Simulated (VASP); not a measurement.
Level of theory: PBE GGA, VASP's PBE PAW potentials (set 64) (plane waves; VASP).

VASP ran on this input.

### KPOINTS
```
Regular mesh
0
gamma
  1 1 1
```

File POSCAR:
```
AlMg31O31
1
    8.4869590160     0.0000000000     0.0000000000
    0.0000000000     8.4869590160     0.0000000000
    0.0000000000     0.0000000000     8.4869590160
Mg O Al
31 31 1
Direct
  0.5000115033   0.9998252191   0.9996246579
  0.7506634430   0.2491886146   0.0000487963
  0.7512135020   0.9997966062   0.2497000038
  0.0000301636   0.9998831788   0.9997401718
  0.2495951305   0.2493471573   0.0002032657
  0.5001982713   0.4997319843   0.9873833893
  0.7505587431   0.7502905084   0.0001652727
  0.2488246718   0.9998608600   0.2498544653
  0.5000738697   0.2405027252   0.2485936125
  0.7594500115   0.4996992731   0.2483912825
  0.5001600005   0.9996207451   0.5011919161
  0.7509291778   0.2490994080   0.4999310537
  0.7515885079   0.9997673768   0.7505721883
  0.0002189131   0.4998864409   0.9993029613
  0.2495550802   0.7504886740   0.0002958150
  0.0001773453   0.2487794971   0.2496211821
  0.2408859852   0.5000628606   0.2485279026
  0.5000702155   0.7590776267   0.2487188360
  0.0000971711   0.9999674775   0.5006892632
  0.2495174075   0.2492380038   0.4999890034
  0.7509432407   0.7505053028   0.5001087074
  0.2486170792   0.9999517572   0.7506387459
  0.5001814472   0.2459591743   0.7524614235
  0.7540514700   0.4997540151   0.7524360396
  0.0000021894   0.7510364484   0.2497063285
  0.0002103962   0.4999069426   0.5009070180
  0.2494250972   0.7506751265   0.5002004838
  0.0002119663   0.2484343690   0.7504195685
  0.2464527510   0.4999444879   0.7524626988
  0.5001451136   0.7536674704   0.7526719735
  0.0001502648   0.7513642545   0.7505587084
  0.7464398756   0.2535324945   0.2505806337
  0.0001650625   0.4999179183   0.2531158752
  0.0002323061   0.2536812486   0.4990723543
  0.2538257176   0.2536261628   0.2507120630
  0.7463881643   0.7460444085   0.2506747981
  0.0000144553   0.9999010685   0.2510680013
  0.5002432626   0.2712442063   0.4976588862
  0.7288961933   0.4998356538   0.4976377935
  0.0001295792   0.7461720803   0.4992038173
  0.7486480369   0.2512819575   0.7493529226
  0.0002521224   0.4998793776   0.7473621545
  0.0001143850   0.2514500586   0.0009200028
  0.2537646591   0.7462991656   0.2508156554
  0.5000436102   0.9998113829   0.2533739496
  0.2716793328   0.5000061420   0.4976044677
  0.5002528697   0.7286761056   0.4978644746
  0.7464401783   0.9997920094   0.4991938779
  0.2516994375   0.2514602889   0.7494587671
  0.5002608157   0.4998202474   0.7406896052
  0.7486320551   0.7482665845   0.7495126735
  0.0001145156   0.9999021954   0.7492942779
  0.5001116945   0.2537119427   0.0017345629
  0.7462129035   0.4997071703   0.0015721955
  0.0000538389   0.7483159918   0.0010273246
  0.2538228758   0.9999442313   0.4993298945
  0.2516393420   0.7484208499   0.7496052210
  0.5001127316   0.9998322787   0.7475422740
  0.2541433988   0.4999226770   0.0017798326
  0.5000517703   0.7458301523   0.0018505402
  0.7484245793   0.9998095139   0.0010373773
  0.2516019431   0.9998990059   0.0011174024
  0.5002991576   0.4998978431   0.5201195882
```

### INCAR
```
! general
SYSTEM    =AlMg31O31
PREC      =Normal
ENCUT     =400
LREAL     =Auto
LASPH     =.True.
ISYM      =0
NELECT    =250.0

! electronic loop
EDIFF     =1E-6
NELM      =100
NELMIN    =4
ALGO      =Fast

! smearing
ISMEAR    =0
SIGMA     =0.05

! functional
GGA       =PE

! spin
ISPIN     =2
MAGMOM    =63*0.0317
NUPDOWN   =2

! output
LWAVE     =.False.
LCHARG    =.False.
LORBIT    =11

! other
LHYPERFINE=.True.
```

POTCAR, in this order: Mg O Al (PBE.64 set). Program: vasp_gam. Read from the step before: WAVECAR.

The run wrote:

### OSZICAR
```
       N       E                     dE             d eps       ncg     rms          rms(c)
DAV:   1    -0.375503168175E+03   -0.37550E+03   -0.78718E-06   656   0.121E-02    0.360E-03
RMM:   2    -0.375503167649E+03    0.52630E-06   -0.15987E-06   447   0.294E-03    0.145E-03
RMM:   3    -0.375503167621E+03    0.27923E-07   -0.13449E-06   491   0.215E-03    0.119E-03
RMM:   4    -0.375503167602E+03    0.19178E-07   -0.13323E-07   309   0.782E-04
   1 F= -.37550317E+03 E0= -.37550317E+03  d E =-.554825E-11  mag=     2.0000
```

**OUTCAR**
```
------------------------ aborting loop because EDIFF is reached ----------------------------------------
  FORCE on cell =-STRESS in cart. coord.  units (eV):
  Direction    XX          YY          ZZ          XY          YZ          ZX
  --------------------------------------------------------------------------------------
  Total      -17.4571686    -17.4688079    -16.1060298      0.0014444      0.0133035     -0.0029432
  in kB      -45.7538952    -45.7844011    -42.2126645      0.0037856      0.0348674     -0.0077138
  external PRESSURE =     -44.5836536 kB  Pullay stress =       0.0000000 kB
  volume of cell :      611.30
      direct lattice vectors                 reciprocal lattice vectors
     8.486959016  0.000000000  0.000000000     0.117827834  0.000000000  0.000000000
     0.000000000  8.486959016  0.000000000     0.000000000  0.117827834  0.000000000
     0.000000000  0.000000000  8.486959016     0.000000000  0.000000000  0.117827834
 POSITION                                       TOTAL-FORCE (eV/Angst)
 -----------------------------------------------------------------------------------
      4.24358      8.48548      8.48377         0.003465      0.001436      0.006206
      6.37085      2.11485      0.00041        -0.001413      0.006245      0.001740
      6.37552      8.48523      2.11919         0.000706      0.000337      0.005274
      0.00026      8.48597      8.48475         0.002391      0.000050     -0.002586
      2.11830      2.11620      0.00173         0.001029      0.001838     -0.003125
      4.24516      4.24120      8.37988        -0.004210      0.005155      0.000681
      6.36996      6.36768      0.00140         0.004526      0.001288      0.000474
      2.11176      8.48578      2.12050         0.005983      0.000334      0.000023
      4.24411      2.04114      2.10980         0.004836      0.007087     -0.002087
      6.44542      4.24093      2.10809        -0.006182      0.007077      0.002713
      4.24484      8.48374      4.25360        -0.000438      0.004930     -0.010736
      6.37311      2.11410      4.24289        -0.011501      0.005817      0.002806
      6.37870      8.48498      6.37008        -0.000824      0.003957     -0.005097
      0.00186      4.24252      8.48104        -0.003256     -0.001414      0.015500
      2.11796      6.36937      0.00251         0.001351     -0.004648     -0.004665
      0.00151      2.11138      2.11852        -0.000322     -0.002044      0.002652
      2.04439      4.24401      2.10925         0.005022     -0.008078     -0.000971
      4.24408      6.44226      2.11087         0.004315     -0.003427     -0.006074
      0.00082      8.48668      4.24933         0.001746     -0.005171     -0.005074
      2.11764      2.11527      4.24339         0.006130      0.002946      0.002018
      6.37322      6.36951      4.24440        -0.007814     -0.003581     -0.003997
      2.11000      8.48655      6.37064         0.003184     -0.001787     -0.006268
      4.24502      2.08745      6.38611        -0.001547      0.015085      0.004559
      6.39960      4.24139      6.38589        -0.014606      0.002355      0.006816
      0.00002      6.37402      2.11925         0.003195      0.000501      0.002347
      0.00179      4.24269      4.25118        -0.001814     -0.000178     -0.003124
      2.11686      6.37095      4.24518         0.003542     -0.006233     -0.004915
      0.00180      2.10845      6.36878        -0.001613      0.000344      0.001002
      2.09163      4.24301      6.38612         0.008971     -0.004088      0.008062
      4.24471      6.39634      6.38790         0.000813     -0.012999      0.001215
      0.00128      6.37680      6.36996        -0.000305     -0.001720     -0.003007
      6.33500      2.15172      2.12667         0.002507     -0.004881      0.003982
      0.00140      4.24278      2.14818        -0.000304     -0.001978      0.001981
      0.00197      2.15298      4.23561        -0.004108     -0.004302      0.004191
      2.15421      2.15251      2.12778        -0.002589     -0.003543     -0.002537
      6.33457      6.33165      2.12747         0.003232      0.004663     -0.000481
      0.00012      8.48612      2.13080         0.004016     -0.000793      0.006800
      4.24554      2.30204      4.22361        -0.004306     -0.009593     -0.006642
      6.18611      4.24208      4.22343         0.007307      0.002163     -0.006932
      0.00110      6.33273      4.23672         0.002356      0.000106      0.000963
      6.35375      2.13262      6.35973         0.000056      0.003971     -0.000500
      0.00214      4.24246      6.34283        -0.002095     -0.000228      0.001283
      0.00097      2.13405      0.00781         0.002774      0.000138      0.002933
      2.15369      6.33381      2.12866        -0.001490     -0.000645     -0.003351
      4.24385      8.48536      2.15037         0.002786      0.000132     -0.004759
      2.30573      4.24353      4.22315        -0.016693     -0.003156     -0.002937
      4.24563      6.18424      4.22536        -0.004495      0.004442     -0.011261
      6.33501      8.48519      4.23664         0.001346      0.002580      0.001210
      2.13616      2.13413      6.36063        -0.000414     -0.001741     -0.003939
      4.24569      4.24195      6.28620        -0.004988      0.002645     -0.001293
      6.35361      6.35051      6.36108         0.000082      0.003114     -0.003229
      0.00097      8.48613      6.35923         0.000185     -0.001181     -0.006386
      4.24443      2.15324      0.01472        -0.000242     -0.006832      0.007472
      6.33308      4.24099      0.01334         0.009077      0.006133      0.012414
      0.00046      6.35093      0.00872         0.003002     -0.002449     -0.000067
      2.15418      8.48649      4.23779        -0.000926     -0.002957     -0.003478
      2.13565      6.35182      6.36187         0.001443     -0.002885     -0.008804
      4.24444      8.48554      6.34436         0.000385     -0.001429      0.001080
      2.15690      4.24282      0.01511        -0.011437     -0.002034      0.003122
      4.24392      6.32983      0.01571         0.004084      0.012207      0.004893
      6.35185      8.48534      0.00880         0.003895     -0.001799     -0.000221
      2.13534      8.48610      0.00948         0.004468     -0.000395     -0.000827
      4.24602      4.24261      4.41423        -0.004273     -0.000888      0.012959
 -----------------------------------------------------------------------------------
    total drift:                               -0.006820      0.002250     -0.001427
  FREE ENERGIE OF THE ION-ELECTRON SYSTEM (eV)
  ---------------------------------------------------
  free  energy   TOTEN  =      -375.5031676020 eV

  energy  without entropy=     -375.5031676020  energy(sigma->0) =     -375.50316760

 total charge

# of ion       s       p       d       tot
------------------------------------------
    1        0.148   0.167   0.070   0.385
    2        0.149   0.170   0.073   0.392
    3        0.148   0.169   0.072   0.388
    4        0.149   0.167   0.071   0.387
    5        0.149   0.170   0.073   0.392
    6        0.151   0.172   0.071   0.394
    7        0.149   0.170   0.073   0.392
    8        0.148   0.169   0.072   0.388
    9        0.152   0.173   0.072   0.397
   10        0.152   0.173   0.072   0.397
   11        0.151   0.162   0.068   0.381
   12        0.150   0.170   0.073   0.392
   13        0.149   0.168   0.072   0.390
   14        0.148   0.167   0.070   0.385
   15        0.149   0.170   0.073   0.392
   16        0.148   0.169   0.072   0.388
   17        0.152   0.173   0.072   0.397
   18        0.152   0.173   0.072   0.397
   19        0.149   0.164   0.069   0.383
   20        0.150   0.170   0.073   0.392
   21        0.150   0.170   0.073   0.392
...
```
(Selected blocks of OUTCAR.)

At this cut-off the stress carries a Pulay error, which pulls relaxed volumes low. The cell is charged, with a uniform compensating background.  The supercell is sampled at Γ alone, which is coarse: total energies, pressure and levels can be off, energies of defects by several tenths of an eV.

The cell is a supercell with a defect, built from MgO (rock salt): Al_Mg-vac_O, charge +1.
